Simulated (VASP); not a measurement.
# Li2Sb in VASP: single point with PBEsol

Aim: the single point of Li2Sb with PBEsol.

Program: VASP 6.6.1. These are calculated values, not measurements. Logs are shortened: lines on timing, memory, paths and dates and some standing lists are left out, and cuts for length are marked.

## 1. The cell of the first run

The typed cell holds 6 atoms: a = 4.548 Å, b = 4.548 Å, c = 5.572 Å, α = 90.00°, β = 90.00°, γ = 120.00°.

## 2. Single point, PBEsol

File INCAR:

```
PREC     = Accurate       # precision mode
ENCUT    = 520            # plane-wave cutoff, eV
EDIFF    = 1E-6           # SCF threshold, eV
ISMEAR   = 1              # smearing method
SIGMA    = 0.0415         # smearing width, eV
LREAL    = F              # projectors in reciprocal space
LASPH    = T              # aspherical terms in the spheres
NELM     = 100            # most SCF steps
ALGO     = Normal         # electronic algorithm
ISIF     = 2              # what is computed and relaxed
LWAVE    = F              # write WAVECAR
LCHARG   = T              # write CHGCAR
GGA      = PS             # functional
LELF     = T              # ELF
LVHAR    = T            
NBANDS   = 20             # bands
```

File KPOINTS:

```
regular mesh
0
Gamma
  7 7 5
```

File POSCAR:

```
Li2Sb
1.0
    4.5482820000      0.0000000000      0.0000000000
   -2.2741410000      3.9389320000      0.0000000000
    0.0000000000      0.0000000000      5.5717190000
Li Sb
4 2
Direct
    0.3333000000      0.6667000000      0.7500000000
    0.6666000000      0.3333000000      0.2500000000
    0.0000000000      0.0000000000      0.0000000000
    0.0000000000      0.0000000000      0.5000000000
    0.3333000000      0.6667000000      0.2500000000
    0.6666000000      0.3333000000      0.7500000000
```

Potentials or basis: VASP PAW PBE potentials, release 64 (Li_sv, Sb).

Launch:

```sh
$ cat potpaw_PBE.64/Li_sv/POTCAR potpaw_PBE.64/Sb/POTCAR > POTCAR
$ mpirun -np 1 vasp_std > vasp.out
```

OUTCAR:

```text
PREC = Accurate
   ENCUT = 520
   EDIFF = 1E-6
   ISMEAR = 1
   LREAL = F
   LASPH = T
   NELM = 100
   ISIF = 2
   GGA = PS

 ion  position               nearest neighbor table
   1  0.333  0.667  0.750-   6 2.63   6 2.63   6 2.63   5 2.79   5 2.79
   2  0.667  0.333  0.250-   5 2.63   5 2.63   5 2.63   6 2.79   6 2.79
   3  0.000  0.000  0.000-   6 2.97   5 2.97   6 2.97   5 2.97   6 2.97   5 2.97
   4  0.000  0.000  0.500-   6 2.97   5 2.97   6 2.97   5 2.97   6 2.97   5 2.97
   5  0.333  0.667  0.250-   2 2.63   2 2.63   2 2.63   1 2.79   1 2.79   3 2.97   4 2.97   4 2.97
                             3 2.97   4 2.97   3 2.97
   6  0.667  0.333  0.750-   1 2.63   1 2.63   1 2.63   2 2.79   2 2.79   3 2.97   4 2.97   3 2.97
                             4 2.97   3 2.97   4 2.97

  LATTYP: Found a hexagonal cell.
 ALAT       =     4.5482820000
 C/A-ratio  =     1.2250161709

  Lattice vectors:

 A1 = (   4.5482820000,   0.0000000000,   0.0000000000)
 A2 = (  -2.2741410000,   3.9389320000,   0.0000000000)
 A3 = (   0.0000000000,   0.0000000000,   5.5717190000)

Analysis of symmetry for initial positions (statically):
=====================================================================
 Subroutine PRICEL returns:
 Original cell was already a primitive cell.

 Routine SETGRP: Setting up the symmetry group for a
 hexagonal supercell.

 Subroutine GETGRP returns: Found  4 space group operations
 (whereof  2 operations were pure point group operations)
 out of a pool of 24 trial point group operations.

The static configuration has the point symmetry C_2 .
 The point group associated with its full space group is C_2v.

Analysis of symmetry for dynamics (positions and initial velocities):
=====================================================================
 Subroutine PRICEL returns:
 Original cell was already a primitive cell.

 Routine SETGRP: Setting up the symmetry group for a
 hexagonal supercell.

 Subroutine GETGRP returns: Found  4 space group operations
 (whereof  2 operations were pure point group operations)
 out of a pool of 24 trial point group operations.

The dynamic configuration has the point symmetry C_2 .
 The point group associated with its full space group is C_2v.

 Subroutine INISYM returns: Found  4 space group operations
 (whereof  2 operations are pure point group operations),
 and found     1 'primitive' translations

[... 105 lines left out ...]
   NSW    =      0    number of steps for IOM
   IBRION =     -1    ionic relax: 0-MD 1-quasi-New 2-CG
   NFREE  =      0    steps in history (QN), initial steepest desc. (CG)
   ISIF   =      2    stress and relaxation
   ISYM   =      2    0-nonsym 1-usesym 2-fastsym
   POTIM  = 0.5000    time-step for ionic-motion
   TEBEG  =    0.0;   TEEND  =   0.0 temperature during run
   PSTRESS=    0.0 pullay stress
   NELECT =      22.0000    total number of electrons
   NUPDOWN=      -1.0000    fix difference up-down
   EMIN   =  10.00;   EMAX   =-10.00  energy-range for DOS
   EFERMI =   0.00;   METHOD = LEGACY
   ISMEAR =     1;   SIGMA  =   0.04  broadening in eV -4-tet -1-fermi 0-gaus
   EFERMI_NEDOS =   21; number of points for ismear=-14 and -15
   IALGO  =     38    algorithm
   IMIX   =      4    mixing-type and parameters
     AMIX     =   0.40;   BMIX     =  1.00
     AMIX_MAG =   1.60;   BMIX_MAG =  1.00
  volume/ion in A,a.u.               =      16.64       112.27
  Fermi-wavevector in a.u.,A,eV,Ry     =   0.988881  1.868714 13.304942  0.977886
  Thomas-Fermi vector in A             =   2.120440
   LORBIT       =      0    0 simple, 1 ext, 2 COOP (PROOUT), +10 PAW based schemes
   GGA     = PS    functional components
   LHFCALC =     F    Hartree Fock is set to
   AEXX    =    0.0000 exact exchange contribution
   IVDW    =     0    specifies the selected vdW correction
   LEPSILON=     F    determine dielectric tensor
   LRPA    =     F    only Hartree local field effects (RPA)
 non-spin polarized calculation
 Methfessel and Paxton  Order N= 1 SIGMA  =   0.04
  energy-cutoff  :      520.00
  volume of cell :       99.82
 maximum number of plane-waves:      2739
 NGX is ok and might be reduce to    36
   NGX = 17   NGY = 17   NGZ = 21

 number of electron      21.9999956 magnetization

 Free energy of the ion-electron system (eV)
  ---------------------------------------------------
  ext. energy  EPLUGINS =         0.00000000
  ---------------------------------------------------
  free energy    TOTEN  =       -19.86315255 eV

  energy without entropy =      -19.86331701  energy(sigma->0) =      -19.86320737

 E-fermi :   5.4190     XC(G=0):  -9.4355

 val. band max:        5.4016320558   @ k =   0.4286   0.2857   0.2000
 cond. band min:       5.4677370132   @ k =   0.0000   0.2857   0.0000
 fundamental gap:      0.0661049575
 Fermi energy:         5.4190439431

 k-point     1 :       0.0000    0.0000    0.0000
  band No.  band energies     occupation
      1     -40.0421      2.00000
      2     -40.0231      2.00000
      3     -39.7865      2.00000
      4     -39.7851      2.00000
      5      -4.9452      2.00000
      6      -2.4747      2.00000
[... 541 lines left out ...]
     19      11.6340      0.00000
     20      12.2639      0.00000

 [... further k-points ...]

------------------------ aborting loop because EDIFF is reached ----------------------------------------

  FORCE on cell =-STRESS in cart. coord.  units (eV):
  Direction    XX          YY          ZZ          XY          YZ          ZX
  --------------------------------------------------------------------------------------
  -------------------------------------------------------------------------------------
  Total        2.2523728      2.2551515      4.0607038      0.0000000      0.0000000      0.0000000
  in kB       36.1522879     36.1968880     65.1773691      0.0000000      0.0000000      0.0000000
  external PRESSURE =      45.8421816 kB  Pullay stress =       0.0000000 kB

 VOLUME and BASIS-vectors are now :
 -----------------------------------------------------------------------------
  energy-cutoff  :      520.00
  volume of cell :       99.82
      direct lattice vectors                 reciprocal lattice vectors
     4.548282000  0.000000000  0.000000000     0.219863236  0.126937962  0.000000000
    -2.274141000  3.938932000  0.000000000     0.000000000  0.253875924  0.000000000
     0.000000000  0.000000000  5.571719000     0.000000000  0.000000000  0.179477824

 POSITION                                       TOTAL-FORCE (eV/Angst)
 -----------------------------------------------------------------------------------
     -0.00023      2.62609      4.17879         0.000130     -0.001021     -0.000000
      2.27391      1.31285      1.39293         0.000130      0.001021      0.000000
      0.00000      0.00000      0.00000        -0.000496      0.000000     -0.000000
      0.00000      0.00000      2.78586        -0.000496      0.000000     -0.000000
     -0.00023      2.62609      1.39293         0.000367     -0.001091     -0.000000
      2.27391      1.31285      4.17879         0.000367      0.001091     -0.000000
 -----------------------------------------------------------------------------------
    total drift:                               -0.000008      0.000000      0.000000

  FREE ENERGIE OF THE ION-ELECTRON SYSTEM (eV)
  ---------------------------------------------------
  free  energy   TOTEN  =       -19.8631525529 eV

  energy  without entropy=      -19.8633170052  energy(sigma->0) =      -19.86320737
```

stdout:

```text
POSCAR found type information on POSCAR LiSb
 POSCAR found :  2 types and       6 ions
 scaLAPACK will be used
 -----------------------------------------------------------------------------
|                                                                             |
|                                                                             |
|     You enforced a specific xc type in the INCAR file but a different       |
|     I HOPE YOU KNOW WHAT YOU ARE DOING!                                     |
|                                                                             |
 -----------------------------------------------------------------------------

 LDA part: xc-table for (Slater+PW92), standard interpolation
 POSCAR, INCAR and KPOINTS ok, starting setup
 FFT: planning ... GRIDC
 FFT: planning ... GRID_SOFT
 FFT: planning ... GRID
 WAVECAR not read
 entering main loop
```

It took 74 s on 1 thread of AMD EPYC 7R43 (Zen 3), shared host; peak memory 0.22 GiB.

What came out:

```
Free energy            : -19.8632 eV
Band gap on the k mesh : zero (bands 11 and 12 overlap by 2.15 eV)
```

Caveat: the cutoff is under 1.25 times the usual one of these potentials, so pressure, stress and relaxed cells hold a basis-set (Pulay) error; the PAW data sets were made with another functional, which shifts forces and pressure a little; spin-orbit coupling is left out, which moves the levels of the heavy elements.
